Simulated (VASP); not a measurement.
# NbSi2As6 in VASP: single point with PBE+D3(BJ)

Aim: the single point of NbSi2As6 with PBE+D3(BJ).

Everything below comes from runs of VASP 6.6.1. Logs are shortened: lines on timing, memory, paths and dates and some standing lists are left out, and cuts for length are marked.

### Step 1. The cell of the first run

The cell holds a slab with vacuum, 9 atoms: a = 3.611 Å, b = 3.611 Å, c = 33.031 Å, α = 90.00°, β = 90.00°, γ = 120.00°.

### Step 2. Single point, PBE+D3(BJ)

INCAR reads:

```
ALGO     = Normal         # electronic algorithm
DIPOL    = 0.5 0.5 0.487
EDIFF    = 1E-6           # SCF threshold, eV
EFIELD   = 0.05         
ENCUT    = 520            # plane-wave cutoff, eV
GGA      = PE             # functional
IDIPOL   = 3            
ISIF     = 2              # what is computed and relaxed
ISMEAR   = -1             # smearing method
IVDW     = 12             # dispersion correction
LASPH    = T              # aspherical terms in the spheres
LCHARG   = F              # write CHGCAR
LDIPOL   = T            
LREAL    = F              # projectors in reciprocal space
LWAVE    = F              # write WAVECAR
NBANDS   = 36             # bands
NELM     = 100            # most SCF steps
PREC     = Accurate       # precision mode
SIGMA    = 0.05           # smearing width, eV
```

KPOINTS reads:

```
k-points
0
Gamma
  18 18 1
```

POSCAR reads:

```
NbSi2As6
1.0
    3.6107762177      0.0000000000      0.0000000000
   -1.8053881088      3.1270239319      0.0000000000
    0.0000000000      0.0000000000     33.0310422351
As Si Nb
6 2 1
Direct
    0.0000000000      0.0000000000      0.2724709664
    0.3333333333      0.6666666667      0.3768670289
    0.3333333333      0.6666666667      0.4710817092
    0.0000000000      0.0000000000      0.5754979636
    0.0000000000      0.0000000000      0.6855541615
    0.6666666667      0.3333333333      0.7275290336
    0.3333333333      0.6666666667      0.3060359948
    0.3333333333      0.6666666667      0.5419154991
    0.0000000000      0.0000000000      0.4241028491
```

Potentials or basis: VASP PAW PBE potentials, release 64 (As, Si, Nb_sv).

Run with:

```sh
cat potpaw_PBE.64/As/POTCAR potpaw_PBE.64/Si/POTCAR potpaw_PBE.64/Nb_sv/POTCAR > POTCAR
mpirun -np 1 vasp_std > vasp.out
```

OUTCAR:

```text
EDIFF = 1E-6
   ENCUT = 520
   GGA = PE
   ISIF = 2
   ISMEAR = -1
   IVDW = 12
   LASPH = T
   LREAL = F
   NELM = 100
   PREC = Accurate
 IVDW          = 12

 ion  position               nearest neighbor table
   1  0.000  0.000  0.272-   7 2.36   7 2.36   7 2.36
   2  0.333  0.667  0.377-   7 2.34   9 2.60   9 2.60   9 2.60
   3  0.333  0.667  0.471-   8 2.34   9 2.60   9 2.60   9 2.60
   4  0.000  0.000  0.575-   8 2.36   8 2.36   8 2.36
   5  0.000  0.000  0.686-   6 2.50   6 2.50   6 2.50
   6  0.667  0.333  0.728-   5 2.50   5 2.50   5 2.50
   7  0.333  0.667  0.306-   2 2.34   1 2.36   1 2.36   1 2.36
   8  0.333  0.667  0.542-   3 2.34   4 2.36   4 2.36   4 2.36
   9  0.000  0.000  0.424-   3 2.60   3 2.60   3 2.60   2 2.60   2 2.60   2 2.60

  LATTYP: Found a hexagonal cell.
 ALAT       =     3.6107762177
 C/A-ratio  =     9.1479062239

  Lattice vectors:

 A1 = (   3.6107762177,   0.0000000000,   0.0000000000)
 A2 = (  -1.8053881088,   3.1270239319,   0.0000000000)
 A3 = (   0.0000000000,   0.0000000000,  33.0310422351)

Analysis of symmetry for initial positions (statically):
=====================================================================
 Subroutine PRICEL returns:
 Original cell was already a primitive cell.

 Routine SETGRP: Setting up the symmetry group for a
 hexagonal supercell.

 Subroutine GETGRP returns: Found  6 space group operations
 (whereof  6 operations were pure point group operations)
 out of a pool of 24 trial point group operations.

The static configuration has the point symmetry C_3v.

Analysis of symmetry for dynamics (positions and initial velocities):
=====================================================================
 An external electric field (EFIELD) may reduce the allowed symmetry operations
 Subroutine PRICEL returns:
 Original cell was already a primitive cell.

 Routine SETGRP: Setting up the symmetry group for a
 hexagonal supercell.

 Subroutine GETGRP returns: Found  6 space group operations
 (whereof  6 operations were pure point group operations)
 out of a pool of 24 trial point group operations.

The dynamic configuration has the point symmetry C_3v.

 Subroutine INISYM returns: Found  6 space group operations
 (whereof  6 operations are pure point group operations),
 and found     1 'primitive' translations

----------------------------------------------------------------------------------------

[... 121 lines left out ...]
   ISMEAR =    -1;   SIGMA  =   0.05  broadening in eV -4-tet -1-fermi 0-gaus
   EFERMI_NEDOS =   21; number of points for ismear=-14 and -15
   IALGO  =     38    algorithm
   IMIX   =      4    mixing-type and parameters
     AMIX     =   0.40;   BMIX     =  1.00
     AMIX_MAG =   1.60;   BMIX_MAG =  1.00
  volume/ion in A,a.u.               =      41.44       279.65
  Fermi-wavevector in a.u.,A,eV,Ry     =   0.843426  1.593844  9.678736  0.711367
  Thomas-Fermi vector in A             =   1.958291
   LORBIT       =      0    0 simple, 1 ext, 2 COOP (PROOUT), +10 PAW based schemes
   GGA     = PE    functional components
   LHFCALC =     F    Hartree Fock is set to
   AEXX    =    0.0000 exact exchange contribution
   IVDW    =    12    specifies the selected vdW correction
   LEPSILON=     F    determine dielectric tensor
   LRPA    =     F    only Hartree local field effects (RPA)
 non-spin polarized calculation
  energy-cutoff  :      520.00
  volume of cell :      372.95
 maximum number of plane-waves:     10089
 NGX is ok and might be reduce to    28
   NGX = 13   NGY = 13   NGZ =123

 dipolmoment           0.000000      0.000000     -0.249209 electrons x Angstroem

 number of electron      51.0000003 magnetization

 dipolmoment           0.000000      0.000000      0.036335 electrons x Angstroem

 Free energy of the ion-electron system (eV)
  ---------------------------------------------------
  ext. energy  EPLUGINS =         0.00000000
  ---------------------------------------------------
  free energy    TOTEN  =       -50.15771502 eV

  energy without entropy =      -50.13137693  energy(sigma->0) =      -50.14454598

 E-fermi :   0.3667     XC(G=0):  -5.5586

 val. band max:        0.3609530627   @ k =   0.4444   0.1111   0.0000
 cond. band min:       0.3926802730   @ k =   0.2778   0.1667   0.0000
 fundamental gap:      0.0317272103
 Fermi energy:         0.3666782537

 k-point     1 :       0.0000    0.0000    0.0000
  band No.  band energies     occupation
      1     -54.2981      2.00000
      2     -30.3656      2.00000
      3     -30.3656      2.00000
      4     -30.3299      2.00000
      5     -13.7574      2.00000
      6     -13.0268      2.00000
[... 925 lines left out ...]
     35       3.8649      0.00000
     36       3.9713      0.00000

 [... further k-points ...]

------------------------ aborting loop because EDIFF is reached ----------------------------------------

 vacuum level on the upper side and lower side of the slab       (xc-potential included)        -0.679         0.346

 Edisp (eV)   -3.17092

 E8    (eV) :    -1.3927

  FORCE on cell =-STRESS in cart. coord.  units (eV):
  Direction    XX          YY          ZZ          XY          YZ          ZX
  --------------------------------------------------------------------------------------
  -------------------------------------------------------------------------------------
  Total       0.21539     0.21539     0.40160     0.00000     0.00000     0.00000
  in kB       0.92528     0.92528     1.72524     0.00000     0.00000     0.00000
  external pressure =        1.19 kB  Pullay stress =        0.00 kB

 VOLUME and BASIS-vectors are now :
 -----------------------------------------------------------------------------
  energy-cutoff  :      520.00
  volume of cell :      372.95
      direct lattice vectors                 reciprocal lattice vectors
     3.610776218  0.000000000  0.000000000     0.276948761  0.159896442  0.000000000
    -1.805388109  3.127023932  0.000000000     0.000000000  0.319792884  0.000000000
     0.000000000  0.000000000 33.031042235     0.000000000  0.000000000  0.030274552

 POSITION                                       TOTAL-FORCE (eV/Angst)
 -----------------------------------------------------------------------------------
      0.00000      0.00000      9.00000         0.000000      0.000000     -0.049009
     -0.00000      2.08468     12.44831        -0.000000      0.000000      0.030582
     -0.00000      2.08468     15.56032        -0.000000     -0.000000     -0.027375
      0.00000      0.00000     19.00930         0.000000      0.000000      0.052721
      0.00000      0.00000     22.64457         0.000000      0.000000     -0.087899
      1.80539      1.04234     24.03104         0.000000     -0.000000      0.088153
     -0.00000      2.08468     10.10869         0.000000      0.000000      0.011257
     -0.00000      2.08468     17.90003         0.000000      0.000000     -0.018506
      0.00000      0.00000     14.00856         0.000000      0.000000      0.000077
 -----------------------------------------------------------------------------------
    total drift:                                0.000000     -0.000000     -0.000104

  FREE ENERGIE OF THE ION-ELECTRON SYSTEM (eV)
  ---------------------------------------------------
  free  energy   TOTEN  =       -53.3286347454 eV

  energy  without entropy=      -53.3022966573  energy(sigma->0) =      -53.31546570

 vacuum level on the upper side and lower side of the slab         4.614         5.634
```

It took 23 min on 1 thread of Intel Xeon Platinum 8259CL at 2.50GHz (Skylake/Cascade Lake), shared host; peak memory 0.73 GiB.

What came out:

- Free energy: -53.3286 eV
- Largest force: 0.088 eV/Å
- Band gap on the k mesh: zero (an odd number of electrons rules out a gap without spin polarisation)
- Dispersion energy per atom: -0.352 eV

Forces in eV/Å, atoms in the order of the input:
```
As   0.000  0.000 -0.049
As   0.000  0.000  0.031
As   0.000  0.000 -0.027
As   0.000  0.000  0.053
As   0.000  0.000 -0.088
As   0.000  0.000  0.088
Si   0.000  0.000  0.011
Si   0.000  0.000 -0.019
Nb   0.000  0.000  0.000
```

Caveat: an odd number of electrons without spin polarisation forces a metal; a magnetic or distorted state may lie lower.

The gap in the log of VASP goes by the Fermi energy; the results here count the filled bands.